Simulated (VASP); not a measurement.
## SbRu: which input changes matter

Which changes to a sound input spoil a run on SbRu, which are harmless, and which give a warning? All runs use LDA. The start is a cell from a database of measured crystal structures.

Main program and level: VASP 6.6.1; LDA; plane waves and PAW (Sb, Ru_pv).

## (1) Set-up

It takes space group Pnma (No. 62, orthorhombic). Conventional cell: a = 5.961 Å, b = 3.702 Å, c = 6.580 Å, α = 90.00°, β = 90.00°, γ = 90.00°. Nearest to Sb lie 6 Ru at 2.61 to 2.74 Å. Nearest to Ru lie 6 Sb at 2.61 to 2.74 Å. Farther neighbours are not listed.

Structure file:

```
Sb Ru
1.0
     5.96080    0.00000    0.00000
     0.00000    3.70230    0.00000
     0.00000    0.00000    6.57970
Sb Ru
4 4
Direct
  0.19920 0.25000 0.58080
  0.30080 0.75000 0.08080
  0.69920 0.25000 0.91920
  0.80080 0.75000 0.41920
  0.00530 0.25000 0.20370
  0.49470 0.75000 0.70370
  0.50530 0.25000 0.29630
  0.99470 0.75000 0.79630
```

## (2) Reference run

A single point gives energy, forces and stress at these settings. LDA, the lowest rung, knows the local density alone.

File INCAR:

```
SYSTEM = SbRu
PREC = Accurate
ENCUT = 400
EDIFF = 1E-06
NELM = 100
ISMEAR = -1
SIGMA = 0.05
LREAL = .FALSE.
ALGO = Normal
GGA = CA
NBANDS = 47
LASPH = .TRUE.
LORBIT = 11
LWAVE = .FALSE.
LCHARG = .FALSE.
KPAR = 8
ISIF = 2
```

File POSCAR:

```
SbRu
1.0
    5.9608000000      0.0000000000      0.0000000000
    0.0000000000      3.7023000000      0.0000000000
    0.0000000000      0.0000000000      6.5797000000
Sb Ru
4 4
Direct
    0.1992000000      0.2500000000      0.5808000000
    0.3008000000      0.7500000000      0.0808000000
    0.6992000000      0.2500000000      0.9192000000
    0.8008000000      0.7500000000      0.4192000000
    0.0053000000      0.2500000000      0.2037000000
    0.4947000000      0.7500000000      0.7037000000
    0.5053000000      0.2500000000      0.2963000000
    0.9947000000      0.7500000000      0.7963000000
```

File KPOINTS:

```
Automatic mesh
0
Gamma
4 6 4
0 0 0
```

The projector-augmented-wave data sets are Sb and Ru_pv (LDA family, release 64).

Command:

```bash
$ mpirun -np 8 vasp_std
```

Output:

```text
[banner, memory and clock lines left out]
running    8 mpi-ranks, on    1 nodes
 distrk:  each k-point on    1 cores,    8 groups
 distr:  one band on    1 cores,    1 groups

 POSCAR found type information on POSCAR SbRu
 POSCAR found :  2 types and       8 ions
|                                                                             |
|           W    W    AA    RRRRR   N    N  II  N    N   GGGG   !!!           |
|           W    W   A  A   R    R  NN   N  II  NN   N  G    G  !!!           |
|           W    W  A    A  R    R  N N  N  II  N N  N  G       !!!           |
|           W WW W  AAAAAA  RRRRR   N  N N  II  N  N N  G  GGG   !            |
|           WW  WW  A    A  R   R   N   NN  II  N   NN  G    G                |
|           W    W  A    A  R    R  N    N  II  N    N   GGGG   !!!           |
|                                                                             |
|     For optimal performance we recommend to set                             |
|       NCORE = 2 up to number-of-cores-per-socket                            |
|     NCORE specifies how many cores store one orbital (NPAR=cpu/NCORE).      |
|     This setting can greatly improve the performance of VASP for DFT.       |
|     The default, NCORE=1 might be grossly inefficient on modern             |
|     multi-core architectures or massively parallel machines. Do your        |
|     Unfortunately you need to use the default for GW and RPA                |
|     calculations (for HF NCORE is supported but not extensively tested      |
|     yet).                                                                   |
|                                                                             |

 LDA part: xc-table for (Slater(with rela. corr.)+CA(PZ))
 , standard interpolation
 POSCAR, INCAR and KPOINTS ok, starting setup
 FFT: planning ... GRIDC
 FFT: planning ... GRID_SOFT
 FFT: planning ... GRID
 WAVECAR not read
 entering main loop
       N       E                     dE             d eps       ncg     rms          rms(c)
DAV:   1     0.657568937293E+03    0.65757E+03   -0.35234E+04  4056   0.126E+03
DAV:   2    -0.277162882865E+02   -0.68529E+03   -0.66322E+03  3879   0.381E+02
DAV:   3    -0.632880291318E+02   -0.35572E+02   -0.34368E+02  4112   0.837E+01
DAV:   4    -0.641806601444E+02   -0.89263E+00   -0.88980E+00  3836   0.134E+01
DAV:   5    -0.642028898561E+02   -0.22230E-01   -0.22225E-01  4697   0.229E+00    0.202E+01
DAV:   6    -0.633931299274E+02    0.80976E+00   -0.35874E+00  3729   0.113E+01    0.754E+00
DAV:   7    -0.631834179667E+02    0.20971E+00   -0.10989E+00  3672   0.539E+00    0.589E+00
DAV:   8    -0.630796556157E+02    0.10376E+00   -0.40817E-01  3755   0.384E+00    0.383E-01
DAV:   9    -0.630789377331E+02    0.71788E-03   -0.11792E-02  3939   0.471E-01    0.221E-01
DAV:  10    -0.630783244994E+02    0.61323E-03   -0.18234E-03  3951   0.270E-01    0.557E-02
DAV:  11    -0.630782879982E+02    0.36501E-04   -0.16883E-04  3839   0.655E-02    0.168E-02
DAV:  12    -0.630782892146E+02   -0.12165E-05   -0.13352E-05  3710   0.185E-02    0.584E-03
DAV:  13    -0.630782891366E+02    0.78013E-07   -0.19922E-06  2401   0.890E-03
   1 F= -.63078289E+02 E0= -.63050281E+02  d E =-.560166E-01
```

It took 15 s on 8 MPI ranks of Intel Xeon Platinum 8488C (Sapphire Rapids), shared host; peak memory 2.1 GiB.

Lines that name or quote the potential files are left out of all logs, and their timing lines are given in words.

OUTCAR, selected parts (step 2):

```text
ion  position               nearest neighbor table
   1  0.199  0.250  0.581-   7 2.61   8 2.63   8 2.63   6 2.68   6 2.68   5 2.74   4 3.19   4 3.19
                             3 3.72   3 3.72
   2  0.301  0.750  0.081-   8 2.61   7 2.63   7 2.63   5 2.68   5 2.68   6 2.74   3 3.19   3 3.19
                             4 3.72   4 3.72
   3  0.699  0.250  0.919-   5 2.61   6 2.63   6 2.63   8 2.68   8 2.68   7 2.74   2 3.19   2 3.19
                             1 3.72   1 3.72
   4  0.801  0.750  0.419-   6 2.61   5 2.63   5 2.63   7 2.68   7 2.68   8 2.74   1 3.19   1 3.19
                             2 3.72   2 3.72
   5  0.005  0.250  0.204-   3 2.61   4 2.63   4 2.63   2 2.68   2 2.68   1 2.74   7 3.04   7 3.04
                             8 3.26   8 3.26
   6  0.495  0.750  0.704-   4 2.61   3 2.63   3 2.63   1 2.68   1 2.68   2 2.74   8 3.04   8 3.04
                             7 3.26   7 3.26
   7  0.505  0.250  0.296-   1 2.61   2 2.63   2 2.63   4 2.68   4 2.68   3 2.74   5 3.04   5 3.04
                             6 3.26   6 3.26
   8  0.995  0.750  0.796-   2 2.61   1 2.63   1 2.63   3 2.68   3 2.68   4 2.74   6 3.04   6 3.04
                             5 3.26   5 3.26

  LATTYP: Found a simple orthorhombic cell.
 ALAT       =     3.7023000000
 B/A-ratio  =     1.6100261999
 C/A-ratio  =     1.7771925560

 Subroutine GETGRP returns: Found  8 space group operations
 (whereof  2 operations were pure point group operations)

The static configuration has the point symmetry S_2 .
 The point group associated with its full space group is D_2h.

 Found     36 irreducible k-points:

   k-points           NKPTS =     36   k-points in BZ     NKDIM =     36   number of bands    NBANDS=     47

   dimension x,y,z NGX =    40 NGY =   24 NGZ =   48
   dimension x,y,z NGXF=    80 NGYF=   48 NGZF=   96

   ENCUT  =  400.0 eV  29.40 Ry    5.42 a.u.   9.72  6.04 10.73*2*pi/ulx,y,z

   NELECT =      76.0000    total number of electrons

 k-points in reciprocal lattice and weights: Automatic mesh
   0.00000000  0.00000000  0.00000000       0.010
   0.25000000  0.00000000  0.00000000       0.021
   0.50000000  0.00000000  0.00000000       0.010
   0.00000000  0.16666667  0.00000000       0.021
   0.25000000  0.16666667  0.00000000       0.042
   0.50000000  0.16666667  0.00000000       0.021
   0.00000000  0.33333333  0.00000000       0.021
   0.25000000  0.33333333  0.00000000       0.042
   0.50000000  0.33333333  0.00000000       0.021
[...]
0.25000000  0.50000000  0.50000000       0.021
   0.50000000  0.50000000  0.50000000       0.010

 average (electrostatic) potential at core
       1 -82.5580       2 -82.5580       3 -82.5580       4 -82.5580       5 -68.3030
       6 -68.3030       7 -68.3030       8 -68.3030

 E-fermi :  10.8065

 k-point     1 :       0.0000    0.0000    0.0000
  band No.  band energies     occupation
    ...
     35      10.0120      2.00000
     36      10.1485      2.00000
     37      10.1621      1.99999
     38      10.4595      1.99806
     39      10.7177      1.71013
     40      11.8039      0.00000
     41      12.8726      0.00000
     42      13.2073      0.00000
     43      13.8159      0.00000
     44      14.0459      0.00000
    ...

 k-point     2 :       0.2500    0.0000    0.0000
  band No.  band energies     occupation
    ...
     34       9.8908      2.00000
     35      10.0702      2.00000
     36      10.2039      1.99999
     37      10.3990      1.99942
     38      10.7279      1.65589
     39      11.4632      0.00000
     40      11.7146      0.00000
     41      12.6664      0.00000
     42      13.6152      0.00000
     43      13.7596      0.00000
    ...

 k-point     3 :       0.5000    0.0000    0.0000
  band No.  band energies     occupation
    ...
     34       9.4837      2.00000
     35      10.3305      1.99985
     36      10.3305      1.99985
     37      10.4020      1.99939
     38      10.4020      1.99939
     39      11.8022      0.00000
     40      11.8022      0.00000
     41      13.1693      0.00000
     42      13.1693      0.00000
     43      13.9711      0.00000
    ...

  Total       -5.0566583     -1.9531984     -3.9950232      0.0000000      0.0000000      0.0000000
  in kB      -55.7945704    -21.5513601    -44.0806141      0.0000000      0.0000000      0.0000000
  external PRESSURE =     -40.4755149 kB  Pullay stress =       0.0000000 kB

  energy-cutoff  :      400.00
  volume of cell :      145.21
      direct lattice vectors                 reciprocal lattice vectors
     5.960800000  0.000000000  0.000000000     0.167762716  0.000000000  0.000000000
     0.000000000  3.702300000  0.000000000     0.000000000  0.270102369  0.000000000
     0.000000000  0.000000000  6.579700000     0.000000000  0.000000000  0.151982613

 POSITION                                       TOTAL-FORCE (eV/Angst)
 -----------------------------------------------------------------------------------
      1.18739      0.92558      3.82149         0.065124     -0.000000     -0.109935
      1.79301      2.77672      0.53164        -0.065124     -0.000000     -0.109935
      4.16779      0.92558      6.04806         0.065124     -0.000000      0.109935
      4.77341      2.77672      2.75821        -0.065124     -0.000000      0.109935
      0.03159      0.92558      1.34028         0.021045      0.000000      0.023507
      2.94881      2.77672      4.63013        -0.021045      0.000000      0.023507
      3.01199      0.92558      1.94957         0.021045     -0.000000     -0.023507
      5.92921      2.77672      5.23942        -0.021045     -0.000000     -0.023507
 -----------------------------------------------------------------------------------
    total drift:                                0.000000     -0.000000      0.000000

  FREE ENERGIE OF THE ION-ELECTRON SYSTEM (eV)
  ---------------------------------------------------
  free  energy   TOTEN  =       -63.0782891366 eV

  energy  without entropy=      -63.0222725592  energy(sigma->0) =      -63.05028085

 total charge
# of ion       s       p       d       tot
------------------------------------------
    1        1.105   1.292   0.113   2.510
    2        1.105   1.292   0.113   2.510
    3        1.105   1.292   0.113   2.510
    4        1.105   1.292   0.113   2.510
    5        0.293   6.216   6.245  12.753
    6        0.293   6.216   6.245  12.753
    7        0.293   6.216   6.245  12.753
    8        0.293   6.216   6.245  12.753
--------------------------------------------------
tot          5.591  30.030  25.430  61.050

[... 3 further parts left out ...]
```

The k-mesh is coarse for a metal. At this level the cell is under a tension of 4.0 GPa, so at these settings it is away from equilibrium.

This step gave:

```
SCF cycles              : 13
electrons               : 76
bands                   : 47
irreducible k-points    : 36
symmetry operations     : 8
free energy (TOTEN)     : -63.0783 eV
energy at zero smearing : -63.0503 eV
Fermi energy            : 10.81 eV
pressure                : -4.048 GPa
metallic                : yes
```

Force by atom:

```
atom  x (eV/Å)  y (eV/Å)  z (eV/Å)   size
 Sb1     0.065     0.000    -0.110  0.128
 Sb2    -0.065     0.000    -0.110  0.128
 Sb3     0.065     0.000     0.110  0.128
 Sb4    -0.065     0.000     0.110  0.128
 Ru5     0.021     0.000     0.024  0.032
 Ru6    -0.021     0.000     0.024  0.032
 Ru7     0.021     0.000    -0.024  0.032
 Ru8    -0.021     0.000    -0.024  0.032
```

The pressure is -4.05 GPa and the largest force 0.128 eV/Å, so the cell is not at a minimum at these settings.

## (3) Self-consistent run (LDA), changed input

A single point gives energy, forces and stress at these settings. Some settings are moved from the usual, to see what they do.

INCAR: that of step 2 with these lines changed.

```diff
@@ -2,3 +2,3 @@
 PREC = Accurate
-ENCUT = 400
+ENCUT = 450
 EDIFF = 1E-06
@@ -17 +17,2 @@
 ISIF = 2
+KSPACING = 0.25
```

POSCAR is that of step 2.

Command:

```bash
$ mpirun -np 8 vasp_std
```

Output:

```text
[banner, memory and clock lines left out]
running    8 mpi-ranks, on    1 nodes
 distrk:  each k-point on    1 cores,    8 groups
 distr:  one band on    1 cores,    1 groups

 POSCAR found type information on POSCAR SbRu
 POSCAR found :  2 types and       8 ions
 [... a notice as in an earlier step ...]

 LDA part: xc-table for (Slater(with rela. corr.)+CA(PZ))
 , standard interpolation
 INCAR ok, starting setup
 POSCAR ok, starting setup
 FFT: planning ... GRIDC
 FFT: planning ... GRID_SOFT
 FFT: planning ... GRID
 WAVECAR not read
 entering main loop
       N       E                     dE             d eps       ncg     rms          rms(c)
DAV:   1     0.702948871257E+03    0.70295E+03   -0.37464E+04  4080   0.139E+03
DAV:   2    -0.262995960490E+02   -0.72925E+03   -0.70763E+03  3879   0.399E+02
DAV:   3    -0.631728872903E+02   -0.36873E+02   -0.35558E+02  4035   0.872E+01
DAV:   4    -0.641556299701E+02   -0.98274E+00   -0.97827E+00  3896   0.145E+01
DAV:   5    -0.641808904694E+02   -0.25260E-01   -0.25254E-01  4630   0.247E+00    0.202E+01
DAV:   6    -0.633725153897E+02    0.80838E+00   -0.36319E+00  3805   0.114E+01    0.752E+00
DAV:   7    -0.631623332569E+02    0.21018E+00   -0.11240E+00  3713   0.548E+00    0.593E+00
DAV:   8    -0.630572963146E+02    0.10504E+00   -0.41378E-01  3776   0.388E+00    0.383E-01
DAV:   9    -0.630565968959E+02    0.69942E-03   -0.12010E-02  4024   0.482E-01    0.221E-01
DAV:  10    -0.630559868662E+02    0.61003E-03   -0.18439E-03  3949   0.271E-01    0.558E-02
DAV:  11    -0.630559492235E+02    0.37643E-04   -0.17523E-04  3860   0.673E-02    0.168E-02
DAV:  12    -0.630559504778E+02   -0.12544E-05   -0.13996E-05  3709   0.193E-02    0.607E-03
DAV:  13    -0.630559503895E+02    0.88310E-07   -0.20784E-06  2458   0.924E-03
   1 F= -.63055950E+02 E0= -.63024038E+02  d E =-.638258E-01
```

Run time: 19 s. Hardware: 8 MPI ranks; peak memory 2.4 GiB.

OUTCAR, selected parts (step 3):

```text
 Found     36 irreducible k-points:

   dimension x,y,z NGX =    42 NGY =   28 NGZ =   48
   dimension x,y,z NGXF=    84 NGYF=   56 NGZF=   96

   ENCUT  =  450.0 eV  33.07 Ry    5.75 a.u.  10.31  6.40 11.38*2*pi/ulx,y,z

   NELECT =      76.0000    total number of electrons

 E-fermi :  10.8316

 k-point     1 :       0.0000    0.0000    0.0000
  band No.  band energies     occupation
    ...
     35      10.0127      2.00000
     36      10.1488      2.00000
     37      10.1616      2.00000
     38      10.4584      1.99885
     39      10.7186      1.81095
     40      11.8035      0.00000
     41      12.8734      0.00000
     42      13.2061      0.00000
     43      13.8176      0.00000
     44      14.0460      0.00000
    ...

 k-point     2 :       0.2000    0.0000    0.0000
  band No.  band energies     occupation
    ...
     34       9.9675      2.00000
     35      10.0211      2.00000
     36      10.1850      2.00000
     37      10.3860      1.99973
     38      10.7504      1.67049
     39      11.1551      0.00309
     40      11.7380      0.00000
     41      12.8059      0.00000
     42      13.5536      0.00000
     43      13.6549      0.00000
    ...

  Total       -4.6772890     -1.6923333     -3.5396823      0.0000000      0.0000000      0.0000000
  in kB      -51.6086548    -18.6730063    -39.0564370      0.0000000      0.0000000      0.0000000
  external PRESSURE =     -36.4460327 kB  Pullay stress =       0.0000000 kB

  energy-cutoff  :      450.00
  volume of cell :      145.21
      direct lattice vectors                 reciprocal lattice vectors
     5.960800000  0.000000000  0.000000000     0.167762716  0.000000000  0.000000000
     0.000000000  3.702300000  0.000000000     0.000000000  0.270102369  0.000000000
     0.000000000  0.000000000  6.579700000     0.000000000  0.000000000  0.151982613

 POSITION                                       TOTAL-FORCE (eV/Angst)
 -----------------------------------------------------------------------------------
      1.18739      0.92558      3.82149         0.074835      0.000000     -0.125916
      1.79301      2.77672      0.53164        -0.074835     -0.000000     -0.125916
      4.16779      0.92558      6.04806         0.074835      0.000000      0.125916
      4.77341      2.77672      2.75821        -0.074835     -0.000000      0.125916
      0.03159      0.92558      1.34028         0.013205     -0.000000      0.037093
      2.94881      2.77672      4.63013        -0.013205     -0.000000      0.037093
      3.01199      0.92558      1.94957         0.013205      0.000000     -0.037093
      5.92921      2.77672      5.23942        -0.013205      0.000000     -0.037093
 -----------------------------------------------------------------------------------
    total drift:                                0.000000     -0.000000      0.000000

  FREE ENERGIE OF THE ION-ELECTRON SYSTEM (eV)
  ---------------------------------------------------
  free  energy   TOTEN  =       -63.0559503895 eV

  energy  without entropy=      -62.9921246246  energy(sigma->0) =      -63.02403751

 total charge
# of ion       s       p       d       tot
------------------------------------------
    1        1.105   1.292   0.113   2.510
    2        1.105   1.292   0.113   2.510
    3        1.105   1.292   0.113   2.510
    4        1.105   1.292   0.113   2.510
    5        0.293   6.215   6.245  12.752
    6        0.293   6.215   6.245  12.752
    7        0.293   6.215   6.245  12.752
    8        0.293   6.215   6.245  12.752
--------------------------------------------------
tot          5.592  30.027  25.429  61.048

[... 5 parts as in an earlier step ...]

[... 6 further parts left out ...]
```

The mesh holds 36 irreducible points against 36. At this level the cell is under a tension of 3.6 GPa, so at these settings it is away from equilibrium.

Numbers from this step:

```yaml
free_energy_toten: -63.0560 eV
energy_at_zero_smearing: -63.0240 eV
fermi_energy: 10.83 eV
pressure: -3.645 GPa
```

Force by atom:

```
atom  x (eV/Å)  y (eV/Å)  z (eV/Å)   size
 Sb1     0.075     0.000    -0.126  0.146
 Sb2    -0.075     0.000    -0.126  0.146
 Sb3     0.075     0.000     0.126  0.146
 Sb4    -0.075     0.000     0.126  0.146
 Ru5     0.013     0.000     0.037  0.039
 Ru6    -0.013     0.000     0.037  0.039
 Ru7     0.013     0.000    -0.037  0.039
 Ru8    -0.013     0.000    -0.037  0.039
```

Against the reference run the energy at zero smearing moves by +3.28 meV an atom and the pressure by +0.40 GPa.

[end of part 1 of 4]

[Lines on the potential files, build, host, timing and source positions are cut from VASP's logs without a mark.]

[Logs are printed without paths, hosts, clocks, repeated set-up lines and the standing remarks that a program may print on its own settings, such as how far it seeks lower states.]

[Hosts, paths, dates, database ids (printed as entryN), source tags and the programs' standing remarks are cut or masked in the printed files.]

[A measured line is paired with the nearest computed mode of its activity, which favours agreement.]

[In band tables of VASP the shares of atoms and orbitals are scaled to a sum of 1 inside the atoms' spheres.]
